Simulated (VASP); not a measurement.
Level of theory: PBEsol GGA, VASP's PBE PAW potentials (set 64) (plane waves; VASP 6.6.1).

VASP ran on this input.

KPOINTS:
```
Automatic mesh
0
Gamma
9 9 9
0 0 0
```

### INCAR
```
SYSTEM = MgS
PREC = Accurate
ENCUT = 500
EDIFF = 1E-6
NELM = 100
ALGO = Normal
LREAL = .FALSE.
LASPH = .TRUE.
ISMEAR = 0
SIGMA = 0.05
GGA = PS
LWAVE = .FALSE.
LCHARG = .FALSE.
IBRION = 2
ISIF = 3
NSW = 40
EDIFFG = -0.02
PSTRESS = 450
```

**POSCAR**
```
MgS
1.0
  0.0000000000   2.5004752115   2.5004752115
  2.5004752115   0.0000000000   2.5004752115
  2.5004752115   2.5004752115   0.0000000000
Mg S
1 1
Direct
  1.0000000000   1.0000000000   0.0000000000
  0.2500000000   0.2500000000   0.2500000000
```

POTCAR, in this order: Mg S (PBE.64 set). Program: vasp_std.

**Question.** Estimate the energy per atom (σ→0), without the PV term.

**Answer.** 
```yaml
energy per atom (σ→0): -3.748 eV/atom
```

**OSZICAR**
```
...
DAV:   5    -0.806421096557E+01   -0.32386E-05   -0.32386E-05   816   0.468E-02    0.505E+00
DAV:   6    -0.757153499046E+01    0.49268E+00   -0.10465E+00   568   0.541E+00    0.415E+00
DAV:   7    -0.749605594069E+01    0.75479E-01   -0.32790E-01   680   0.311E+00    0.285E+00
DAV:   8    -0.749555434157E+01    0.50160E-03   -0.85291E-03   728   0.824E-01    0.970E-01
DAV:   9    -0.749520304009E+01    0.35130E-03   -0.56900E-04   776   0.186E-01    0.170E-01
DAV:  10    -0.749522898489E+01   -0.25945E-04   -0.63008E-05   776   0.606E-02    0.190E-02
DAV:  11    -0.749522944040E+01   -0.45551E-06   -0.25374E-06   808   0.105E-02
   1 F= 0.12868950E+01 E0= 0.12868950E+01  d E =0.128690E+01
```

With PSTRESS set, F and E0 in the last line of OSZICAR include the PV term, so they are enthalpies per cell; the energy per atom leaves it out.

The structure was generated: MgS was put into the zinc blende type (F-43m), which need not be its known phase. It was relaxed first under an external pressure of 45 GPa.
